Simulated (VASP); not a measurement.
A VASP calculation is set up with these files.

**INCAR**
```
SYSTEM = AlCl3
PREC = Accurate
ENCUT = 400
EDIFF = 1E-6
NELM = 100
ALGO = Normal
LREAL = .FALSE.
LASPH = .TRUE.
ISMEAR = 0
SIGMA = 0.05
LWAVE = .FALSE.
LCHARG = .FALSE.
IBRION = 2
ISIF = 3
NSW = 60
EDIFFG = -0.02
```

POSCAR:
```
AlCl3
1
    5.0453284131     2.9167317656    -0.0010879661
    5.0453284131    -2.9167317656     0.0010879661
    0.0000000000    -1.8969609464    -5.7232404823
Al Cl
2 6
Direct
  0.8334187740   0.8334187740   0.0000000000
  0.1665812260   0.1665812260   0.0000000000
  0.7800814542   0.2199185458   0.7693733893
  0.2199185458   0.7800814542   0.2306266107
  0.4254747390   0.9282190160   0.7701190435
  0.9282190160   0.4254747390   0.2298809565
  0.5745252610   0.0717809840   0.2298809565
  0.0717809840   0.5745252610   0.7701190435
```

File KPOINTS:
```
Automatic mesh
0
Gamma
4 4 4
0 0 0
```

POTCAR, in this order: Al Cl (LDA.64 set). Program: vasp_std.

Question: Translate this LDA calculation to the unnamed code.

Answer: One equivalent input (not run):
Unnamed-code input:
```yaml
crystal:
  lattice:
    - [5.0453284, 2.9167318, -0.0010880]
    - [5.0453284, -2.9167318, 0.0010880]
    - [0.0000000, -1.8969609, -5.7232405]
  atoms:
    - { symbol: Al, position: [0.8334188, 0.8334188, 0.0000000] }
    - { symbol: Al, position: [0.1665812, 0.1665812, 0.0000000] }
    - { symbol: Cl, position: [0.7800815, 0.2199185, 0.7693734] }
    - { symbol: Cl, position: [0.2199185, 0.7800815, 0.2306266] }
    - { symbol: Cl, position: [0.4254747, 0.9282190, 0.7701190] }
    - { symbol: Cl, position: [0.9282190, 0.4254747, 0.2298810] }
    - { symbol: Cl, position: [0.5745253, 0.0717810, 0.2298810] }
    - { symbol: Cl, position: [0.0717810, 0.5745253, 0.7701190] }
kpoints:
  mp_grid: { grid: [4, 4, 4] }
hamiltonian:
  xc: lda
  pseudopotentials: { kind: paw }
scf:
  occupations: { method: gaussian, width: 0.05 }
  max_iter: 100
relax:
  max_steps: 60
  f_tol: 0.02
  cell: {}
output: { forces: true, stress: true, eigenvalues: true }
```
What does not carry over: each code has its own PAW files, so the cut-off isn't converted (ENCUT is set for VASP's; basis.ecutwfc is left out, and the unnamed code then takes the one that its files recommend); the unnamed code stops its SCF on the density residual and VASP on the energy change (EDIFF); the unnamed code's lda is the Perdew-Wang form, while the LDA potentials of VASP carry Perdew-Zunger's.

The compound is AlCl3 in the sg12 structure. This run relaxes it. Symmetry was kept, so distortions that lower it aren't found. The start is the result of an earlier pass.
